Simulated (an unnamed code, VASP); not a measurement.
# Cross-check of SiTe2 between VASP and the unnamed code, part 2 of 2

Wanted: the spread between two codes on one cell, functional and k mesh. The cell is taken from a series of runs on this material, whose earlier steps may have relaxed, scaled, displaced or heated it; both programs get it as it stands.

VASP 6.6.1 and the unnamed code.

So far: Starting point; the unnamed code: zone-centre phonons, PBE.

## 3. VASP: zone-centre phonons, PBE

Level of this step: PBE; plane waves and PAW (Si, Te) (VASP).

The same cell, functional, mesh and smearing now go to VASP, with its own data sets.

Lines of VASP's logs that name or quote its potential files are left out.

Input file INCAR:

```
SYSTEM = SiTe2
PREC = Accurate
ENCUT = 500
EDIFF = 1E-08
NELM = 120
ISMEAR = 1
SIGMA = 0.2
LREAL = .FALSE.
ALGO = Normal
GGA = PE
NBANDS = 14
LORBIT = 11
LWAVE = .FALSE.
LCHARG = .FALSE.
ISIF = 2
IBRION = 8
LASPH = .TRUE.
GGA_COMPAT = .FALSE.
NELMDL = -8
KPAR = 2
```

Input file POSCAR:

```
SiTe2
1.0
    3.6138216524      0.0000000000      0.0000000000
   -1.8069108262      3.1296613557      0.0000000000
    0.0000000000      0.0000000000     31.0000000000
Si Te
1 2
Direct
    0.3333333333      0.6666666667      0.3225806452
    0.6666666666      0.3333333334      0.3836030279
    0.6666666666      0.3333333334      0.2615582625
```

Input file KPOINTS:

```
Automatic mesh
0
Gamma
15 15 1
0 0 0
```

PAW data sets: Si and Te (PBE family, release 64).

Command:

```console
$ mpirun -np 2 vasp_std
```

Numbers of over 12 decimals in the logs are rounded to 6 here.

What it wrote:

```text
[banner, memory and clock lines left out]
running    2 mpi-ranks, on    1 nodes
 distrk:  each k-point on    1 cores,    2 groups
 distr:  one band on    1 cores,    1 groups

 POSCAR found type information on POSCAR SiTe
 POSCAR found :  2 types and       3 ions
 LDA part: xc-table for (Slater+PW92), standard interpolation
 POSCAR, INCAR and KPOINTS ok, starting setup
 FFT: planning ... GRIDC
 FFT: planning ... GRID_SOFT
 FFT: planning ... GRID
 WAVECAR not read
 entering main loop
       N       E                     dE             d eps       ncg     rms          rms(c)
DAV:   1     0.101970982062E+03    0.10197E+03   -0.42894E+03   756   0.736E+02
DAV:   2    -0.906384073970E+00   -0.10288E+03   -0.94307E+02  1274   0.121E+02
DAV:   3    -0.106138201546E+02   -0.97074E+01   -0.95368E+01   990   0.464E+01
DAV:   4    -0.108916375428E+02   -0.27782E+00   -0.27718E+00  1020   0.982E+00
DAV:   5    -0.109013625884E+02   -0.97250E-02   -0.97246E-02  1194   0.196E+00
DAV:   6    -0.109014777527E+02   -0.11516E-03   -0.11516E-03  1074   0.184E-01
DAV:   7    -0.109014829619E+02   -0.52092E-05   -0.52090E-05  1218   0.354E-02
DAV:   8    -0.109014830587E+02   -0.96815E-07   -0.97112E-07  1134   0.372E-03    0.831E+00
DAV:   9    -0.108277552390E+02    0.73728E-01   -0.88889E-02   954   0.220E+00    0.460E+00
DAV:  10    -0.108169771989E+02    0.10778E-01   -0.45495E-02  1040   0.123E+00    0.617E-01
DAV:  11    -0.108167064918E+02    0.27071E-03   -0.38672E-03  1004   0.393E-01    0.295E-01
DAV:  12    -0.108164368572E+02    0.26963E-03   -0.53619E-04  1092   0.139E-01    0.104E-01
DAV:  13    -0.108163181648E+02    0.11869E-03   -0.12450E-04   984   0.627E-02    0.215E-02
DAV:  14    -0.108163282130E+02   -0.10048E-04   -0.27487E-05  1022   0.265E-02    0.191E-02
[...]
DAV:  21    -0.108166118616E+02   -0.40729E-05   -0.67024E-08   932   0.794E-04    0.119E-04
DAV:  22    -0.108166136835E+02   -0.18219E-05   -0.28922E-08   954   0.486E-04    0.268E-04
DAV:  23    -0.108166150588E+02   -0.13754E-05   -0.19565E-08   870   0.363E-04    0.843E-05
DAV:  24    -0.108166154864E+02   -0.42761E-06   -0.22181E-09   716   0.157E-04    0.536E-05
DAV:  25    -0.108166157462E+02   -0.25980E-06   -0.14653E-09   662   0.120E-04    0.397E-05
DAV:  26    -0.108166157619E+02   -0.15710E-07    0.46860E-10   738   0.381E-05    0.252E-05
DAV:  27    -0.108166157901E+02   -0.28107E-07    0.48644E-10   572   0.376E-05    0.108E-05
DAV:  28    -0.108166157933E+02   -0.32234E-08    0.60993E-10   648   0.147E-05
   1 F= -.10816616E+02 E0= -.10817153E+02  d E =0.161077E-02
 Linear response reoptimize wavefunctions to high precision
DAV:   1    -0.108166157936E+02   -0.30445E-09    0.61324E-10   672   0.627E-06
DAV:   2    -0.108166157936E+02    0.45475E-11    0.61466E-10   630   0.295E-06
 Linear response DOF=           4
 Linear response progress:
  Degree of freedom:   1/  4
       N       E                     dE             d eps       ncg     rms          rms(c)
RMM:   1    -0.163025821616E-01   -0.16303E-01    0.51354E-03  7298   0.727E-01
RMM:   2    -0.147282976856E-01    0.15743E-02   -0.10247E-03  5027   0.177E-01    0.642E-02
RMM:   3    -0.147153686512E-01    0.12929E-04   -0.44204E-05  5014   0.414E-02    0.367E-02
RMM:   4    -0.147213035757E-01   -0.59349E-05   -0.14889E-05  5131   0.243E-02    0.436E-03
RMM:   5    -0.147147570498E-01    0.65465E-05   -0.82867E-07  5426   0.622E-03    0.172E-03
RMM:   6    -0.147100652192E-01    0.46918E-05   -0.76448E-08  5491   0.155E-03    0.532E-04
RMM:   7    -0.147103149388E-01   -0.24972E-06   -0.13672E-08  5565   0.553E-04    0.131E-04
RMM:   8    -0.147108684474E-01   -0.55351E-06   -0.16757E-08  5659   0.182E-04    0.311E-05
RMM:   9    -0.147107562831E-01    0.11216E-06    0.24279E-09  5660   0.647E-05    0.126E-05
RMM:  10    -0.147107149724E-01    0.41311E-07   -0.16790E-09  5848   0.194E-05    0.273E-06
RMM:  11    -0.147107201118E-01   -0.51394E-08   -0.18667E-09  5515   0.937E-06    0.650E-07
 first order change of Fermi-energy  -0.21398E-05
 force on displaced ion       1 direction 1 :  -2.206   0.000   0.000
 Linear response progress:
  Degree of freedom:   2/  4
       N       E                     dE             d eps       ncg     rms          rms(c)
RMM:   1    -0.343828962024E-01   -0.34383E-01    0.47946E-02  1882   0.932E-01
RMM:   2    -0.319384798582E-01    0.24444E-02   -0.22084E-03  1226   0.278E-01    0.159E-01
RMM:   3    -0.319719681568E-01   -0.33488E-04   -0.17003E-04  1231   0.747E-02    0.762E-02
RMM:   4    -0.320344039277E-01   -0.62436E-04   -0.38825E-05  1345   0.299E-02    0.297E-02
RMM:   5    -0.320058201190E-01    0.28584E-04   -0.22888E-05  1301   0.168E-02    0.105E-02
RMM:   6    -0.320149084145E-01   -0.90883E-05   -0.17169E-06  1307   0.812E-03    0.454E-03
RMM:   7    -0.320121796046E-01    0.27288E-05   -0.95219E-08  1336   0.215E-03    0.584E-04
RMM:   8    -0.320139522176E-01   -0.17726E-05   -0.80972E-08  1352   0.978E-04    0.264E-04
RMM:   9    -0.320143280382E-01   -0.37582E-06   -0.31685E-08  1371   0.451E-04    0.157E-04
RMM:  10    -0.320138166688E-01    0.51137E-06    0.14497E-08  1320   0.405E-04    0.790E-05
RMM:  11    -0.320138326552E-01   -0.15986E-07    0.12408E-07  1397   0.358E-04    0.527E-05
RMM:  12    -0.320138364191E-01   -0.37640E-08    0.25510E-07  1433   0.289E-04    0.287E-05
RMM:  13    -0.320137715632E-01    0.64856E-07    0.31964E-07  1445   0.900E-05    0.172E-05
RMM:  14    -0.320137789479E-01   -0.73848E-08    0.35548E-08  1448   0.147E-04    0.125E-05
 first order change of Fermi-energy  -0.31588E-04
 force on displaced ion       1 direction 3 :  -0.000   0.000  -1.853
 Linear response progress:
  Degree of freedom:   3/  4
       N       E                     dE             d eps       ncg     rms          rms(c)
RMM:   1    -0.381606418882E-01   -0.38161E-01    0.28136E-02  7457   0.973E-01
RMM:   2    -0.377502446733E-01    0.41040E-03   -0.16829E-03  5117   0.256E-01    0.451E-02
RMM:   3    -0.377692382183E-01   -0.18994E-04   -0.10695E-04  5141   0.584E-02    0.341E-02
RMM:   4    -0.377680198314E-01    0.12184E-05   -0.11095E-05  5443   0.187E-02    0.197E-02
RMM:   5    -0.377724024310E-01   -0.43826E-05   -0.36091E-06  5233   0.114E-02    0.212E-03
RMM:   6    -0.377679880373E-01    0.44144E-05   -0.14329E-07  5628   0.287E-03    0.836E-04
RMM:   7    -0.377652253064E-01    0.27627E-05    0.79237E-08  5565   0.782E-04    0.360E-04
RMM:   8    -0.377647998863E-01    0.42542E-06   -0.14201E-07  5627   0.275E-04    0.208E-04
RMM:   9    -0.377650007028E-01   -0.20082E-06   -0.17612E-07  5739   0.122E-04    0.565E-05
RMM:  10    -0.377651726154E-01   -0.17191E-06   -0.13283E-08  5799   0.477E-05    0.123E-05
RMM:  11    -0.377651879286E-01   -0.15313E-07    0.11315E-08  5747   0.197E-05    0.313E-06
RMM:  12    -0.377651912443E-01   -0.33157E-08   -0.67140E-09  6025   0.724E-06    0.914E-07
 first order change of Fermi-energy   0.13785E-04
 force on displaced ion       2 direction 1 :  -1.093   0.002  -0.000
 Linear response progress:
  Degree of freedom:   4/  4
       N       E                     dE             d eps       ncg     rms          rms(c)
RMM:   1    -0.833256560744E-01   -0.83326E-01    0.56949E-02  1730   0.108E+00
RMM:   2    -0.824820796248E-01    0.84358E-03   -0.26706E-03  1233   0.308E-01    0.857E-02
RMM:   3    -0.824519368255E-01    0.30143E-04   -0.19850E-04  1261   0.821E-02    0.633E-02
RMM:   4    -0.824255505625E-01    0.26386E-04   -0.46878E-05  1316   0.343E-02    0.268E-02
RMM:   5    -0.824172799405E-01    0.82706E-05   -0.14720E-05  1333   0.172E-02    0.122E-02
RMM:   6    -0.824142126848E-01    0.30673E-05   -0.34999E-06  1307   0.723E-03    0.863E-03
RMM:   7    -0.824185677147E-01   -0.43550E-05   -0.38984E-07  1328   0.342E-03    0.132E-03
RMM:   8    -0.824182921757E-01    0.27554E-06   -0.34213E-08  1334   0.997E-04    0.658E-04
RMM:   9    -0.824193097058E-01   -0.10175E-05   -0.39480E-08  1382   0.668E-04    0.332E-04
RMM:  10    -0.824199478827E-01   -0.63818E-06   -0.59063E-09  1406   0.282E-04    0.206E-04
RMM:  11    -0.824219663452E-01   -0.20185E-05   -0.54298E-08  1360   0.673E-04    0.171E-04
RMM:  12    -0.824220022984E-01   -0.35953E-07    0.40647E-08  1432   0.136E-04    0.131E-04
RMM:  13    -0.824224598232E-01   -0.45752E-06    0.33918E-08  1407   0.247E-04    0.382E-05
RMM:  14    -0.824225847424E-01   -0.12492E-06    0.10091E-07  1485   0.126E-04    0.321E-05
RMM:  15    -0.824225705455E-01    0.14197E-07    0.13143E-07  1459   0.133E-04    0.248E-05
RMM:  16    -0.824225987463E-01   -0.28201E-07    0.13063E-07  1460   0.321E-05    0.123E-05
RMM:  17    -0.824226351712E-01   -0.36425E-07    0.92837E-09  1451   0.378E-05    0.390E-06
RMM:  18    -0.824226426907E-01   -0.75195E-08    0.39160E-08  1354   0.150E-05    0.303E-06
 first order change of Fermi-energy   0.62108E+00
 force on displaced ion       2 direction 3 :  -0.000  -0.000  -3.742
 Linear response finished
```

Parts of OUTCAR (step 3):

```text
ion  position               nearest neighbor table
   1  0.333  0.667  0.323-   3 2.82   2 2.82   3 2.82   2 2.82   3 2.82   2 2.82
   2  0.667  0.333  0.384-   1 2.82   1 2.82   1 2.82
   3  0.667  0.333  0.262-   1 2.82   1 2.82   1 2.82

  LATTYP: Found a hexagonal cell.
 ALAT       =     3.6138216524
 C/A-ratio  =     8.5781765072

 Subroutine GETGRP returns: Found 12 space group operations
 (whereof  6 operations were pure point group operations)

The static configuration has the point symmetry C_3v.
 The point group associated with its full space group is D_3h.

 Found     27 irreducible k-points:

   k-points           NKPTS =     27   k-points in BZ     NKDIM =     27   number of bands    NBANDS=     14

   dimension x,y,z NGX =    28 NGY =   28 NGZ =  240
   dimension x,y,z NGXF=    56 NGYF=   56 NGZF=  480

   ENCUT  =  500.0 eV  36.75 Ry    6.06 a.u.   6.59  6.59 56.52*2*pi/ulx,y,z

   NELECT =      16.0000    total number of electrons

 k-points in reciprocal lattice and weights: Automatic mesh
   0.00000000  0.00000000  0.00000000       0.004
   0.06666667  0.00000000  0.00000000       0.027
   0.13333333  0.00000000  0.00000000       0.027
   0.20000000  0.00000000  0.00000000       0.027
   0.26666667  0.00000000  0.00000000       0.027
   0.33333333  0.00000000  0.00000000       0.027
   0.40000000  0.00000000  0.00000000       0.027
   0.46666667  0.00000000  0.00000000       0.027
   0.06666667  0.06666667  0.00000000       0.027
[...]
0.33333333  0.26666667  0.00000000       0.053
   0.33333333  0.33333333  0.00000000       0.009

 average (electrostatic) potential at core
       1 -92.1674       2 -96.7279       3 -96.7279

  Total       -0.5386914     -0.5386914      0.0202638      0.0000000      0.0000000      0.0000000
  in kB       -2.4616417     -2.4616417      0.0925988      0.0000000      0.0000000      0.0000000
  external PRESSURE =      -1.6102282 kB  Pullay stress =       0.0000000 kB

  energy-cutoff  :      500.00
  volume of cell :      350.61
      direct lattice vectors                 reciprocal lattice vectors
     3.613821652  0.000000000  0.000000000     0.276715371  0.159761694  0.000000000
    -1.806910826  3.129661356  0.000000000     0.000000000  0.319523388  0.000000000
     0.000000000  0.000000000 31.000000000     0.000000000  0.000000000  0.032258065

 POSITION                                       TOTAL-FORCE (eV/Angst)
 -----------------------------------------------------------------------------------
     -0.00000      2.08644     10.00000         0.000000     -0.000000     -0.000000
      1.80691      1.04322     11.89169        -0.000000      0.000000      0.006684
      1.80691      1.04322      8.10831        -0.000000      0.000000     -0.006684
 -----------------------------------------------------------------------------------
    total drift:                                0.000000     -0.000000      0.000001

 Eigenvectors and eigenvalues of the dynamical matrix
 ----------------------------------------------------

   1 f  =    4.617483 THz    29.012502 2PiTHz  154.022656 cm-1    19.096367 meV
             X         Y         Z           dx          dy          dz
     -0.000000  2.086441 10.000000     0.948984   -0.000001   -0.000000
      1.806911  1.043220 11.891694    -0.222968    0.000000    0.000000
      1.806911  1.043220  8.108306    -0.222968    0.000000   -0.000000

   2 f  =    4.617483 THz    29.012502 2PiTHz  154.022656 cm-1    19.096367 meV
             X         Y         Z           dx          dy          dz
     -0.000000  2.086441 10.000000     0.000001    0.948984   -0.000000
      1.806911  1.043220 11.891694    -0.000000   -0.222968    0.000000
      1.806911  1.043220  8.108306    -0.000000   -0.222968   -0.000000

   3 f  =    4.231136 THz    26.585012 2PiTHz  141.135509 cm-1    17.498565 meV
             X         Y         Z           dx          dy          dz
     -0.000000  2.086441 10.000000    -0.000000   -0.000000   -0.949114
      1.806911  1.043220 11.891694     0.000000    0.000000    0.222691
      1.806911  1.043220  8.108306     0.000000    0.000000    0.222691

   4 f  =    3.543877 THz    22.266836 2PiTHz  118.211011 cm-1    14.656291 meV
             X         Y         Z           dx          dy          dz
     -0.000000  2.086441 10.000000    -0.000000   -0.000000    0.000000
      1.806911  1.043220 11.891694     0.000000    0.000000    0.707107
      1.806911  1.043220  8.108306     0.000000   -0.000000   -0.707107

   5 f  =    1.437482 THz     9.031965 2PiTHz   47.949234 cm-1     5.944945 meV
             X         Y         Z           dx          dy          dz
     -0.000000  2.086441 10.000000     0.000000    0.000000    0.000000
      1.806911  1.043220 11.891694     0.707107    0.000008   -0.000000
      1.806911  1.043220  8.108306    -0.707107   -0.000008   -0.000000

   6 f  =    1.437482 THz     9.031965 2PiTHz   47.949234 cm-1     5.944945 meV
             X         Y         Z           dx          dy          dz
     -0.000000  2.086441 10.000000     0.000000   -0.000000   -0.000000
      1.806911  1.043220 11.891694     0.000008   -0.707107   -0.000000
      1.806911  1.043220  8.108306    -0.000008    0.707107   -0.000000

   7 f/i=    0.000298 THz     0.001872 2PiTHz    0.009938 cm-1     0.001232 meV
             X         Y         Z           dx          dy          dz
     -0.000000  2.086441 10.000000    -0.000000    0.000000   -0.314933
      1.806911  1.043220 11.891694    -0.000000    0.000000   -0.671125
      1.806911  1.043220  8.108306    -0.000000    0.000000   -0.671125

   8 f/i=    0.002230 THz     0.014013 2PiTHz    0.074391 cm-1     0.009223 meV
             X         Y         Z           dx          dy          dz
     -0.000000  2.086441 10.000000    -0.173911   -0.263029   -0.000000
      1.806911  1.043220 11.891694    -0.370095   -0.559745   -0.000000
      1.806911  1.043220  8.108306    -0.370095   -0.559745   -0.000000

   9 f/i=    0.002230 THz     0.014013 2PiTHz    0.074391 cm-1     0.009223 meV
             X         Y         Z           dx          dy          dz
     -0.000000  2.086441 10.000000     0.263029   -0.173911   -0.000000
      1.806911  1.043220 11.891694     0.559745   -0.370095   -0.000000
      1.806911  1.043220  8.108306     0.559745   -0.370095   -0.000000

 ELASTIC MODULI CONTR FROM IONIC RELAXATION (kBar)
 Direction    XX          YY          ZZ          XY          YZ          ZX
 --------------------------------------------------------------------------------
 XX         -28.4057     -3.5214    -58.4581      0.0000     -0.0000     -0.0000
 YY          -3.5214    -28.4057    -58.4581     -0.0000      0.0000      0.0000
 ZZ         -58.4581    -58.4581   -214.0720      0.0000     -0.0000     -0.0000
 XY           0.0000     -0.0000      0.0000    -12.4422     -0.0000     -0.0000
 YZ          -0.0000      0.0000     -0.0000     -0.0000     -0.0643      0.0000
 ZX          -0.0000      0.0000     -0.0000      0.0000      0.0000    -72.3478
 --------------------------------------------------------------------------------
```

## 4. Differences

Known differences besides the potentials themselves: the unnamed code cuts the interaction across the vacuum, VASP repeats the sheet without a dipole correction; the data sets hold 36 valence electrons in the unnamed code (on its PAW soft_1 files) and 16 in VASP; the cutoff is 420 eV in the unnamed code and 500 eV in VASP. Total energies have different zeros and are not compared.

Compared:

```
                  quantity  unnamed  VASP  difference
optical mode 1 to 2 (cm⁻¹)    47.7   47.9        -0.3
     optical mode 3 (cm⁻¹)   117.6  118.2     -0.51 %
     optical mode 4 (cm⁻¹)   138.8  141.1     -1.68 %
optical mode 5 to 6 (cm⁻¹)   152.6  154.0     -0.94 %
```

Modes are paired by rising frequency, not by their patterns, so a pair may set unlike modes beside each other; they are those without the splitting of longitudinal modes. Where the cell holds vacuum, a pressure given here is an average over it and none of the material.

## 5. Summary of results

| Item | Value |
| --- | --- |
| r.m.s. difference of the optical zone-centre modes, each program's sorted by frequency (zone-centre phonons, PBE) | 1.3 cm⁻¹ |
| difference in optical mode 4 (zone-centre phonons, PBE) | -1.7 % |

In words: The r.m.s. difference of the optical zone-centre modes, each program's sorted by frequency is 1.3 cm⁻¹ (zone-centre phonons, PBE). The data sets hold unlike numbers of valence electrons (36 in the unnamed code and 16 in VASP), so part of the differences may come from the potentials. Among the rows given in per cent, the largest difference of the zone-centre phonons, PBE pair is in optical mode 4, -1.7 %. How closely two codes agree says nothing of how well the functional describes the real material.

[Lines on the potential files, build, host, timing and source positions are cut from VASP's logs without a mark.]

[Logs are printed without paths, hosts, clocks, repeated set-up lines and the standing remarks that a program may print on its own settings, such as how far it seeks lower states.]

[Hosts, paths, dates, database ids (printed as entryN), source tags and the programs' standing remarks are cut or masked in the printed files.]

[VASP runs that did not converge can be left out without a line of their own.]
